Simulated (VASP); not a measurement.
Output of a VASP run:

**OUTCAR**
```
 ion  position               nearest neighbor table
   1  0.000  0.000  0.000-   2 2.42   3 2.42   3 2.42   2 2.42   3 2.42   2 2.42
   2  0.333  0.667  0.230-   1 2.42   1 2.42   1 2.42
   3  0.667  0.333  0.770-   1 2.42   1 2.42   1 2.42
  LATTYP: Found a hexagonal cell.
 ALAT       =     3.4241601190
 C/A-ratio  =     1.7827321781
 Subroutine PRICEL returns:
 Original cell was already a primitive cell.
 Subroutine GETGRP returns: Found 12 space group operations
The static configuration has the point symmetry D_3d.
The dynamic configuration has the point symmetry D_3d.
 Subroutine INISYM returns: Found 12 space group operations
 Subroutine IBZKPT returns following result:
 Found     28 irreducible k-points:

 Following reciprocal coordinates:
            Coordinates               Weight
  0.000000  0.000000  0.000000      1.000000
  0.142857  0.000000  0.000000      6.000000
  0.285714  0.000000  0.000000      6.000000
  0.428571  0.000000  0.000000      6.000000
  0.142857  0.142857  0.000000      6.000000
  0.285714  0.142857  0.000000     12.000000
  0.428571  0.142857  0.000000      6.000000
  0.285714  0.285714  0.000000      6.000000
  0.000000  0.000000  0.250000      2.000000
  0.142857  0.000000  0.250000      6.000000
  0.000000  0.142857  0.250000      6.000000
  0.285714  0.000000  0.250000      6.000000
  0.000000  0.285714  0.250000      6.000000
  0.428571  0.000000  0.250000      6.000000
  0.000000  0.428571  0.250000      6.000000
  0.142857  0.142857  0.250000     12.000000
  0.285714  0.142857  0.250000     12.000000
 -0.142857  0.428571  0.250000     12.000000
  0.428571  0.142857  0.250000     12.000000
  0.285714  0.285714  0.250000     12.000000
  0.000000  0.000000  0.500000      1.000000
  0.142857  0.000000  0.500000      6.000000
  0.285714  0.000000  0.500000      6.000000
  0.428571  0.000000  0.500000      6.000000
  0.142857  0.142857  0.500000      6.000000
  0.285714  0.142857  0.500000     12.000000
  0.428571  0.142857  0.500000      6.000000
  0.285714  0.285714  0.500000      6.000000
   k-points           NKPTS =     28   k-points in BZ     NKDIM =     28   number of bands    NBANDS=     16
   number of dos      NEDOS =    301   number of ions     NIONS =      3
   total plane-waves  NPLWV =  37632
   dimension x,y,z NGX =    28 NGY =   28 NGZ =   48
   dimension x,y,z NGXF=    56 NGYF=   56 NGZF=   96
   ions per type =               1   2
   PREC   = accura    normal or accurate (medium, high low for compatibility)
   ISTART =      0    job   : 0-new  1-cont  2-samecut
   ICHARG =      2    charge: 1-file 2-atom 10-const
   ISPIN  =      1    spin polarized calculation?
   LNONCOLLINEAR =      F non collinear calculations
   LSORBIT =      F    spin-orbit coupling
   INIWAV =      1    electr: 0-lowe 1-rand  2-diag
   ENCUT  =  520.0 eV  38.22 Ry    6.18 a.u.   6.37  6.37 11.35*2*pi/ulx,y,z
   NELM   =    100;   NELMIN=  2; NELMDL= -5     # of ELM steps
   EDIFF  = 0.1E-05   stopping-criterion for ELM
   LREAL  =      F    real-space projection
   NLSPLINE    = F    spline interpolate recip. space projectors
   LMAXMIX     =    4 max onsite mixed and CHGCAR
   VOSKOWN=      0    Vosko Wilk Nusair interpolation
   EDIFFG = -.2E-01   stopping-criterion for IOM
   NSW    =     60    number of steps for IOM
   NBLOCK =      1;   KBLOCK =     60    inner block; outer block
   IBRION =      2    ionic relax: 0-MD 1-quasi-New 2-CG
   NFREE  =      1    steps in history (QN), initial steepest desc. (CG)
   ISIF   =      3    stress and relaxation
   ISYM   =      2    0-nonsym 1-usesym 2-fastsym
   TEIN   =    0.0    initial temperature
   TEBEG  =    0.0;   TEEND  =   0.0 temperature during run
   SMASS  =  -3.00    Nose mass-parameter (am)
   PSTRESS=    0.0 pullay stress
   NELECT =      24.0000    total number of electrons
   EFERMI =   0.00;   METHOD = LEGACY
   ISMEAR =     0;   SIGMA  =   0.05  broadening in eV -4-tet -1-fermi 0-gaus
...
```

### OSZICAR
```
       N       E                     dE             d eps       ncg     rms          rms(c)
DAV:   1     0.171566445960E+03    0.17157E+03   -0.11118E+04   896   0.140E+03
DAV:   2    -0.355792825393E+02   -0.20715E+03   -0.20428E+03  1024   0.368E+02
DAV:   3    -0.547714742301E+02   -0.19192E+02   -0.18941E+02  1456   0.107E+02
DAV:   4    -0.552908980823E+02   -0.51942E+00   -0.51867E+00  1224   0.178E+01
DAV:   5    -0.553195682884E+02   -0.28670E-01   -0.28668E-01  1448   0.324E+00    0.179E+01
DAV:   6    -0.450839070088E+02    0.10236E+02   -0.47300E+01  1224   0.734E+01    0.822E+00
DAV:   7    -0.344027185228E+02    0.10681E+02   -0.27941E+01  1016   0.376E+01    0.620E+00
DAV:   8    -0.343253766759E+02    0.77342E-01   -0.50495E+00  1232   0.151E+01    0.355E+00
DAV:   9    -0.342282994230E+02    0.97077E-01   -0.10055E+00   992   0.934E+00    0.207E+00
DAV:  10    -0.344163178786E+02   -0.18802E+00   -0.87093E-01  1080   0.890E+00    0.175E+00
DAV:  11    -0.342733895803E+02    0.14293E+00   -0.60338E-01  1040   0.773E+00    0.420E-01
DAV:  12    -0.342789871401E+02   -0.55976E-02   -0.65250E-02  1040   0.309E+00    0.190E-01
DAV:  13    -0.342764969196E+02    0.24902E-02   -0.74963E-03  1056   0.115E+00    0.144E-01
DAV:  14    -0.342772998191E+02   -0.80290E-03   -0.52432E-03  1312   0.547E-01    0.128E-01
DAV:  15    -0.342767882587E+02    0.51156E-03   -0.62725E-03  1256   0.790E-01    0.104E-01
DAV:  16    -0.342777495522E+02   -0.96129E-03   -0.29171E-03  1480   0.413E-01    0.159E-01
DAV:  17    -0.342782794990E+02   -0.52995E-03   -0.41759E-04  1136   0.168E-01    0.165E-01
DAV:  18    -0.342772323896E+02    0.10471E-02   -0.61875E-04   992   0.283E-01    0.845E-02
DAV:  19    -0.342768122605E+02    0.42013E-03   -0.20841E-03  1224   0.402E-01    0.355E-02
DAV:  20    -0.342768058455E+02    0.64150E-05   -0.99263E-05   920   0.104E-01    0.275E-02
DAV:  21    -0.342768043820E+02    0.14635E-05   -0.58550E-06   976   0.267E-02    0.276E-02
DAV:  22    -0.342768090529E+02   -0.46709E-05   -0.22232E-05  1296   0.357E-02    0.139E-02
DAV:  23    -0.342768129051E+02   -0.38522E-05   -0.43566E-06   912   0.260E-02    0.863E-03
DAV:  24    -0.342768143127E+02   -0.14076E-05   -0.22586E-07   544   0.561E-03    0.691E-03
DAV:  25    -0.342768126944E+02    0.16183E-05   -0.28084E-07   496   0.523E-03    0.505E-03
DAV:  26    -0.342768126397E+02    0.54680E-07   -0.39635E-07   512   0.527E-03
   1 F= -.34276813E+02 E0= -.34276813E+02  d E =-.342768E+02
```

**OUTCAR**
```
------------------------ aborting loop because EDIFF is reached ----------------------------------------
  FORCE on cell =-STRESS in cart. coord.  units (eV):
  Direction    XX          YY          ZZ          XY          YZ          ZX
  --------------------------------------------------------------------------------------
  Total       -0.0230342     -0.0230342      0.0139543      0.0000000      0.0000000      0.0000000
  in kB       -0.5953955     -0.5953956      0.3606947      0.0000000      0.0000000      0.0000000
  external PRESSURE =      -0.2766988 kB  Pullay stress =       0.0000000 kB
  volume of cell :       61.98
      direct lattice vectors                 reciprocal lattice vectors
     1.712079896 -2.965409744  0.000000000     0.292042446 -0.168610763  0.000000000
     1.712079896  2.965409744  0.000000000     0.292042446  0.168610763  0.000000000
     0.000000000  0.000000000  6.104360427     0.000000000  0.000000000  0.163817326
 POSITION                                       TOTAL-FORCE (eV/Angst)
 -----------------------------------------------------------------------------------
      0.00000      0.00000      0.00000         0.000000     -0.000000      0.000000
      1.71208      0.98847      1.40396         0.000000     -0.000000      0.008701
      1.71208     -0.98847      4.70040        -0.000000      0.000000     -0.008701
 -----------------------------------------------------------------------------------
    total drift:                                0.000000      0.000000      0.000000
  FREE ENERGIE OF THE ION-ELECTRON SYSTEM (eV)
  ---------------------------------------------------
  free  energy   TOTEN  =       -34.2768126397 eV

  energy  without entropy=      -34.2768126369  energy(sigma->0) =      -34.27681264

 reached required accuracy - stopping structural energy minimisation
```
(Selected blocks of OUTCAR.)

POSCAR:
```
TiS2
1
    1.7120798964    -2.9654097438     0.0000000000
    1.7120798964     2.9654097438    -0.0000000000
   -0.0000000000     0.0000000000     6.1043604272
Ti S
1 2
Direct
  0.0000000000   1.0000000000   1.0000000000
  0.3333330000   0.6666670000   0.2299929482
  0.6666670000   0.3333330000   0.7700070518
```

Problem. Write an INCAR and KPOINTS that could have produced this output.

Solution. Several could match; the one computed here: the input of the run itself, MS2 meta-GGA, plane waves, VASP's PBE PAW potentials (set 64).

INCAR:
```
ALGO  =  Normal
EDIFF  =  1E-6
EDIFFG  =  -0.02
ENCUT  =  520
IBRION  =  2
ISIF  =  3
ISMEAR  =  0
LASPH  =  .TRUE.
LCHARG  =  .FALSE.
LMAXMIX  =  4
LMIXTAU  =  .TRUE.
LREAL  =  .FALSE.
LWAVE  =  .FALSE.
METAGGA  =  MS2
NELM  =  100
NSW  =  60
PREC  =  Accurate
SIGMA  =  0.05
SYSTEM  =  TiS2
```

### KPOINTS
```
Automatic mesh
0
Gamma
7 7 4
0 0 0
```

POTCAR, in this order: Ti_sv S (PBE.64 set). Program: vasp_std.

The compound is TiS2 in the 1T layered structure. It was relaxed first, which changed the volume by +8 %. The start is the result of an earlier pass.
